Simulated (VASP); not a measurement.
OSZICAR of a VASP run on ZrSi₂ (space group Cmcm):

File OSZICAR:
```
       N       E                     dE             d eps       ncg     rms          rms(c)
DAV:   1     0.204167329353E+03    0.20417E+03   -0.14929E+04    48   0.101E+03
DAV:   2    -0.193962367484E+02   -0.22356E+03   -0.22146E+03    56   0.297E+02
DAV:   3    -0.356155725064E+02   -0.16219E+02   -0.16193E+02    96   0.599E+01
DAV:   4    -0.361735279655E+02   -0.55796E+00   -0.55789E+00    64   0.117E+01
DAV:   5    -0.361930474945E+02   -0.19520E-01   -0.19519E-01    80   0.149E+00    0.247E+01
DAV:   6    -0.335226876625E+02    0.26704E+01   -0.11659E+01    64   0.151E+01    0.968E+00
DAV:   7    -0.333742299927E+02    0.14846E+00   -0.10327E+00    80   0.515E+00    0.324E+00
DAV:   8    -0.333559296206E+02    0.18300E-01   -0.14952E-01    64   0.188E+00    0.821E-01
DAV:   9    -0.333572413156E+02   -0.13117E-02   -0.73538E-03    80   0.493E-01    0.335E-01
DAV:  10    -0.333576747990E+02   -0.43348E-03   -0.20741E-03    64   0.231E-01    0.794E-02
DAV:  11    -0.333577603734E+02   -0.85574E-04   -0.15701E-04    80   0.800E-02    0.175E-02
DAV:  12    -0.333577648842E+02   -0.45108E-05   -0.20958E-05    64   0.245E-02    0.832E-03
DAV:  13    -0.333577679558E+02   -0.30716E-05   -0.59644E-06    56   0.148E-02    0.256E-03
DAV:  14    -0.333577680866E+02   -0.13079E-06   -0.35996E-07    40   0.362E-03
   1 F= -.33357768E+02 E0= -.33357766E+02  d E =-.479429E-05
```

Task: Which electronic solver shows in the log?

Result: It is blocked Davidson (ALGO = Normal, or the opening steps of other solvers). The INCAR had ALGO = Normal.

Task: Can the final energy be trusted as converged?

Result: Only as to self-consistency, which was reached. The energy is not converged in k-points: the run used Γ alone, far too few for this metal. It stopped with EDIFF = 1E-6, NELM = 100 (PBE GGA, plane waves, VASP's PBE PAW potentials (set 64)).

The structure comes from a computed database's ZrSi2 entry (Cmcm). The cell was not relaxed at this level. The k-mesh is coarse (spacing up to 1.76 per Å, 2π included), so the numbers are not converged in it. The run is one of a series of settings (KPOINTS 1×1×1 Γ-centred mesh against the base run), some of them coarse on purpose.
